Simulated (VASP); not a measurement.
# TiTeS in VASP: single point with HSE06

Aim: the single point of TiTeS with HSE06.

Everything below comes from runs of VASP 6.6.1. Logs are shortened: lines on timing, memory, paths and dates and some standing lists are left out, and cuts for length are marked.

### 1 The cell of the first run

The cell holds a slab with vacuum, 3 atoms: a = 3.534 Å, b = 3.534 Å, c = 21.152 Å, α = 90.00°, β = 90.00°, γ = 120.00°.

### 2 Single point, HSE06

The input, POSCAR:

```
TiTeS
1.0
    3.5342152323      0.0000000000      0.0000000000
   -1.7671076161      3.0607201736      0.0000000000
    0.0000000000      0.0000000000     21.1516098716
Te Ti S
1 1 1
Direct
    0.6666666667      0.3333333333      0.4254995272
    0.0000000000      0.0000000000      0.5157222111
    0.3333333333      0.6666666667      0.5745004728
```

The input, INCAR.step1:

```
SYSTEM = TiTeS
PREC     = Accurate       ! precision mode
ENCUT    = 520            ! plane-wave cutoff, eV
EDIFF    = 1E-5           ! SCF threshold, eV
ISMEAR   = -1             ! smearing method
SIGMA    = 0.05           ! smearing width, eV
LREAL    = .False.        ! projectors in reciprocal space
LASPH    = .True.         ! aspherical terms in the spheres
NELM     = 80             ! most SCF steps
ALGO     = Normal         ! electronic algorithm
ISIF     = 2              ! what is computed and relaxed
LWAVE    = .True.         ! write WAVECAR
LCHARG   = .False.        ! write CHGCAR
LDIPOL   = .True.       
IDIPOL   = 3            
DIPOL    = 0.5 0.5 0.505
GGA      = PE             ! functional
EFIELD   = -0.1         
NBANDS   = 19             ! bands
LUSENCCL = .False.
```

The input, INCAR.step2:

```
SYSTEM = TiTeS
PREC     = Accurate       ! precision mode
ENCUT    = 520            ! plane-wave cutoff, eV
EDIFF    = 1E-7           ! SCF threshold, eV
ISMEAR   = -1             ! smearing method
SIGMA    = 0.05           ! smearing width, eV
LREAL    = .False.        ! projectors in reciprocal space
LASPH    = .True.         ! aspherical terms in the spheres
NELM     = 80             ! most SCF steps
ALGO     = Normal         ! electronic algorithm
ISIF     = 2              ! what is computed and relaxed
LWAVE    = .False.        ! write WAVECAR
LCHARG   = .False.        ! write CHGCAR
LDIPOL   = .True.       
IDIPOL   = 3            
DIPOL    = 0.5 0.5 0.505
GGA      = PE             ! functional
LHFCALC  = .True.         ! exact exchange
HFSCREEN = 0.2079         ! screening, 1/A
PRECFOCK = Normal       
ISTART   = 1            
EFIELD   = -0.1         
NBANDS   = 19             ! bands
LUSENCCL = .False.
```

The input, KPOINTS:

```
regular mesh
0
Gamma
  6 6 1
  0 0 0
```

Potentials or basis: VASP PAW PBE potentials, release 64 (Te, Ti_sv, S).

Started as:

```console
> cat potpaw_PBE.64/Te/POTCAR potpaw_PBE.64/Ti_sv/POTCAR potpaw_PBE.64/S/POTCAR > POTCAR
> cp INCAR.step1 INCAR
> mpirun -np 1 vasp_std > vasp.out
> cp INCAR.step2 INCAR
> mpirun -np 1 vasp_std > vasp.out
```

OUTCAR:

```text
SYSTEM = TiTeS
   PREC = Accurate
   ENCUT = 520
   EDIFF = 1E-7
   ISMEAR = -1
   LREAL = .False.
   LASPH = .True.
   NELM = 80
   ISIF = 2
   GGA = PE
   LHFCALC = .True.
   HFSCREEN = 0.2079
   PRECFOCK = Normal
   ISTART = 1

 ion  position               nearest neighbor table
   1  0.667  0.333  0.425-   2 2.79   2 2.79   2 2.79
   2  0.000  0.000  0.516-   3 2.39   3 2.39   3 2.39   1 2.79   1 2.79   1 2.79
   3  0.333  0.667  0.575-   2 2.39   2 2.39   2 2.39

  LATTYP: Found a hexagonal cell.
 ALAT       =     3.5342152323
 C/A-ratio  =     5.9848109075

  Lattice vectors:

 A1 = (   3.5342152323,   0.0000000000,   0.0000000000)
 A2 = (  -1.7671076161,   3.0607201736,   0.0000000000)
 A3 = (   0.0000000000,   0.0000000000,  21.1516098716)

Analysis of symmetry for initial positions (statically):
=====================================================================
 Subroutine PRICEL returns:
 Original cell was already a primitive cell.

 Routine SETGRP: Setting up the symmetry group for a
 hexagonal supercell.

 Subroutine GETGRP returns: Found  6 space group operations
 (whereof  6 operations were pure point group operations)
 out of a pool of 24 trial point group operations.

The static configuration has the point symmetry C_3v.

Analysis of symmetry for dynamics (positions and initial velocities):
=====================================================================
 An external electric field (EFIELD) may reduce the allowed symmetry operations
 Subroutine PRICEL returns:
 Original cell was already a primitive cell.

 Routine SETGRP: Setting up the symmetry group for a
 hexagonal supercell.

 Subroutine GETGRP returns: Found  6 space group operations
 (whereof  6 operations were pure point group operations)
 out of a pool of 24 trial point group operations.

The dynamic configuration has the point symmetry C_3v.

 Subroutine INISYM returns: Found  6 space group operations
 (whereof  6 operations are pure point group operations),
 and found     1 'primitive' translations

----------------------------------------------------------------------------------------

                                     Primitive cell

  volume of cell :     228.8021

  direct lattice vectors                    reciprocal lattice vectors
     3.534215232  0.000000000  0.000000000     0.282948246  0.163360246 -0.000000000
    -1.767107616  3.060720174  0.000000000     0.000000000  0.326720492  0.000000000
     0.000000000  0.000000000 21.151609872     0.000000000 -0.000000000  0.047277725

  length of vectors
     3.534215232  3.534215232 21.151609872     0.326720492  0.326720492  0.047277725

  position of ions in fractional coordinates (direct lattice)
     0.666666667  0.333333333  0.425499527
     0.000000000  0.000000000  0.515722211
     0.333333333  0.666666667  0.574500473

  ion indices of the primitive-cell ions
   primitive index   ion index
                 1           1
                 2           2
                 3           3

----------------------------------------------------------------------------------------

 KPOINTS: regular mesh

Automatic generation of k-mesh.
 Grid dimensions read from file:
 generate k-points for:    6    6    1

 Generating k-lattice:

  Cartesian coordinates                     Fractional coordinates (reciprocal lattice)
     0.047158041  0.027226708 -0.000000000     0.166666667 -0.000000000  0.000000000
     0.000000000  0.054453415  0.000000000     0.000000000  0.166666667  0.000000000
     0.000000000 -0.000000000  0.047277725     0.000000000  0.000000000  1.000000000

  Length of vectors
     0.054453415  0.054453415  0.047277725

  Shift w.r.t. Gamma in fractional coordinates (k-lattice)
     0.000000000  0.000000000  0.000000000

 Subroutine IBZKPT returns following result:
 ===========================================

 Found      7 irreducible k-points:

 Following reciprocal coordinates:
            Coordinates               Weight
  0.000000  0.000000  0.000000      1.000000
  0.166667  0.000000  0.000000      6.000000
  0.333333  0.000000  0.000000      6.000000
  0.500000  0.000000  0.000000      3.000000
  0.166667  0.166667  0.000000      6.000000
  0.333333  0.166667  0.000000     12.000000
  0.333333  0.333333  0.000000      2.000000
   k-points           NKPTS =      7   k-points in BZ     NKDIM =     36   number of bands    NBANDS=     19
   number of dos      NEDOS =    301   number of ions     NIONS =      3
   total plane-waves  NPLWV = 125440
   dimension x,y,z NGX =    28 NGY =   28 NGZ =  160
   dimension x,y,z NGXF=    56 NGYF=   56 NGZF=  320
   ions per type =               1   1   1
   NGX,Y,Z   is equivalent  to a cutoff of  13.17, 13.17, 12.58 a.u.
   NGXF,Y,Z  is equivalent  to a cutoff of  26.34, 26.34, 25.15 a.u.
 SYSTEM =  TiTeS
   PREC   = accura    normal or accurate (medium, high low for compatibility)
   ISTART =      1    job   : 0-new  1-cont  2-samecut
   ICHARG =      0    charge: 1-file 2-atom 10-const
   ISPIN  =      1    spin polarized calculation?
   LNONCOLLINEAR =      F non collinear calculations
   LSORBIT =      F    spin-orbit coupling
   LASPH  =      T    aspherical Exc in radial PAW
   ENCUT  =  520.0 eV  38.22 Ry    6.18 a.u.   6.57  6.57 39.33*2*pi/ulx,y,z
   NELM   =     80;   NELMIN=  2; NELMDL=  0     # of ELM steps
   EDIFF  = 0.1E-06   stopping-criterion for ELM
   LREAL  =      F    real-space projection
   EDIFFG = 0.1E-05   stopping-criterion for IOM
   NSW    =      0    number of steps for IOM
   IBRION =     -1    ionic relax: 0-MD 1-quasi-New 2-CG
   NFREE  =      0    steps in history (QN), initial steepest desc. (CG)
   ISIF   =      2    stress and relaxation
   ISYM   =      3    0-nonsym 1-usesym 2-fastsym
   POTIM  = 0.5000    time-step for ionic-motion
   TEBEG  =    0.0;   TEEND  =   0.0 temperature during run
   PSTRESS=    0.0 pullay stress
   NELECT =      24.0000    total number of electrons
   NUPDOWN=      -1.0000    fix difference up-down
   EMIN   =  10.00;   EMAX   =-10.00  energy-range for DOS
   EFERMI =   0.00;   METHOD = LEGACY
   ISMEAR =    -1;   SIGMA  =   0.05  broadening in eV -4-tet -1-fermi 0-gaus
   EFERMI_NEDOS =   21; number of points for ismear=-14 and -15
   IALGO  =     38    algorithm
   IMIX   =      1    mixing-type and parameters
     AMIX     =   0.40;   BMIX     =  1.00
     AMIX_MAG =   1.60;   BMIX_MAG =  1.00
  volume/ion in A,a.u.               =      76.27       514.68
  Fermi-wavevector in a.u.,A,eV,Ry     =   0.772073  1.459007  8.110396  0.596097
  Thomas-Fermi vector in A             =   1.873627
   LORBIT       =      0    0 simple, 1 ext, 2 COOP (PROOUT), +10 PAW based schemes
   GGA     = PE    functional components
   LHFCALC =     T    Hartree Fock is set to
   PRECFOCK=normal    Normal, Fast or Accurate (Low or Medium for compatibility)
   ENCUT4O =  -1.0   cutoff for four orbital integrals eV
   NKREDX  =     1    reduce k-point grid by
   NKREDY  =     1    reduce k-point grid by
   NKREDZ  =     1    reduce k-point grid by
   AEXX    =    0.2500 exact exchange contribution
   HFSCREEN=    0.2079 screening length (either q_TF or 0.3 A-1)
   HFSCREENC=   0.2079 screening length for correlation (either q_TF or 0.3 A-1)
   ENCUTFOCK=  -1.0 apply spherical cutoff to Coloumb kernel
   IVDW    =     0    specifies the selected vdW correction
   LEPSILON=     F    determine dielectric tensor
   LRPA    =     F    only Hartree local field effects (RPA)
 non-spin polarized calculation
  energy-cutoff  :      520.00
  volume of cell :      228.80
 maximum number of plane-waves:      6247
 NGX is ok and might be reduce to    28
  NGX = 20; NGY = 20; NGZ =120

 number of electron      23.9999996 magnetization

 dipolmoment           0.000000      0.000000     -0.004608 electrons x Angstroem

 Free energy of the ion-electron system (eV)
  ---------------------------------------------------
  ext. energy  EPLUGINS =         0.00000000
  ---------------------------------------------------
  free energy    TOTEN  =       -22.07116319 eV

  energy without entropy =      -22.06092413  energy(sigma->0) =      -22.06604366

 E-fermi :  -1.2965     XC(G=0):  -2.8685

 val. band max:       -1.3007362176   @ k =   0.5000   0.0000   0.0000
 cond. band min:      -1.1678080982   @ k =   0.3333   0.0000   0.0000
 fundamental gap:      0.1329281194
 Fermi energy:        -1.2965168630

 k-point     1 :       0.0000    0.0000    0.0000
  band No.  band energies     occupation
      1     -64.3952      2.00000
      2     -38.9799      2.00000
      3     -38.9799      2.00000
      4     -38.9574      2.00000
      5     -16.9789      2.00000
      6     -15.0718      2.00000
[... 11 lines left out ...]
     18       2.5271      0.00000
     19       3.4541      0.00000

 k-point     2 :       0.1667    0.0000    0.0000
  band No.  band energies     occupation
      1     -64.3930      2.00000
      2     -39.0073      2.00000
      3     -38.9864      2.00000
      4     -38.9526      2.00000
      5     -16.7287      2.00000
      6     -14.7695      2.00000
[... 11 lines left out ...]
     18       2.9435      0.00000
     19       3.9672      0.00000

 k-point     3 :       0.3333    0.0000    0.0000
  band No.  band energies     occupation
      1     -64.3886      2.00000
      2     -39.0618      2.00000
      3     -38.9994      2.00000
      4     -38.9431      2.00000
      5     -16.2117      2.00000
      6     -13.9327      2.00000
[... 11 lines left out ...]
     18       4.0646      0.00000
     19       4.5432      0.00000

 k-point     4 :       0.5000    0.0000    0.0000
  band No.  band energies     occupation
      1     -64.3863      2.00000
      2     -39.0888      2.00000
      3     -39.0058      2.00000
      4     -38.9383      2.00000
      5     -15.9469      2.00000
      6     -13.2738      2.00000
[... 11 lines left out ...]
     18       3.7248      0.00000
     19       4.2420      0.00000

 k-point     5 :       0.1667    0.1667    0.0000
  band No.  band energies     occupation
      1     -64.3897      2.00000
      2     -39.0432      2.00000
      3     -39.0013      2.00000
      4     -38.9455      2.00000
      5     -16.3443      2.00000
      6     -14.1888      2.00000
[... 11 lines left out ...]
     18       3.8461      0.00000
     19       4.8516      0.00000

 k-point     6 :       0.3333    0.1667    0.0000
  band No.  band energies     occupation
      1     -64.3864      2.00000
      2     -39.0751      2.00000
      3     -39.0197      2.00000
      4     -38.9386      2.00000
      5     -15.9543      2.00000
      6     -13.3184      2.00000
[... 11 lines left out ...]
     18       4.2692      0.00000
     19       5.5233      0.00000

 k-point     7 :       0.3333    0.3333    0.0000
  band No.  band energies     occupation
      1     -64.3853      2.00000
      2     -39.0615      2.00000
      3     -39.0501      2.00000
      4     -38.9364      2.00000
      5     -15.8304      2.00000
      6     -12.9445      2.00000
[... 11 lines left out ...]
     18       4.2992      0.00000
     19       5.6400      0.00000

------------------------ aborting loop because EDIFF is reached ----------------------------------------

 vacuum level on the upper side and lower side of the slab       (xc-potential included)         0.995        -0.993

  FORCE on cell =-STRESS in cart. coord.  units (eV):
  Direction    XX          YY          ZZ          XY          YZ          ZX
  --------------------------------------------------------------------------------------
  -------------------------------------------------------------------------------------
  Total        0.4455642      0.4455642     -0.9662080      0.0000000     -0.0000000      0.0000000
  in kB        3.1200451      3.1200451     -6.7658314      0.0000000     -0.0000000      0.0000000
  external PRESSURE =      -0.1752471 kB  Pullay stress =       0.0000000 kB

 VOLUME and BASIS-vectors are now :
 -----------------------------------------------------------------------------
  energy-cutoff  :      520.00
  volume of cell :      228.80
      direct lattice vectors                 reciprocal lattice vectors
     3.534215232  0.000000000  0.000000000     0.282948246  0.163360246 -0.000000000
    -1.767107616  3.060720174  0.000000000     0.000000000  0.326720492  0.000000000
     0.000000000  0.000000000 21.151609872     0.000000000 -0.000000000  0.047277725

 POSITION                                       TOTAL-FORCE (eV/Angst)
 -----------------------------------------------------------------------------------
      1.76711      1.02024      9.00000         0.000000     -0.000000      0.430990
      0.00000      0.00000     10.90836        -0.000000      0.000000     -0.341395
     -0.00000      2.04048     12.15161         0.000000     -0.000000     -0.089595
 -----------------------------------------------------------------------------------
    total drift:                               -0.000000      0.000000      0.000461

  FREE ENERGIE OF THE ION-ELECTRON SYSTEM (eV)
  ---------------------------------------------------
  free  energy   TOTEN  =       -22.0711631873 eV

  energy  without entropy=      -22.0609241339  energy(sigma->0) =      -22.06604366

 vacuum level on the upper side and lower side of the slab         4.439         2.453
```

It took 11 min on 1 × NVIDIA H100 80GB with 1 thread of AMD EPYC 7R13 (Zen 3), shared host; peak memory 1.3 GiB.

Results:

```yaml
Free_energy: -22.0712 eV
Largest_force: 0.431 eV/Å
Band_gap_on_the_k_mesh: zero (bands 12 and 13 overlap by 0.26 eV)
```

Forces on the atoms (eV/Å):
```
Te   0.000  0.000  0.431
Ti   0.000  0.000 -0.341
S    0.000  0.000 -0.090
```

Caveat: the PAW data sets were made with another functional, which shifts forces and pressure a little; spin-orbit coupling is left out, which moves the levels of the heavy elements.
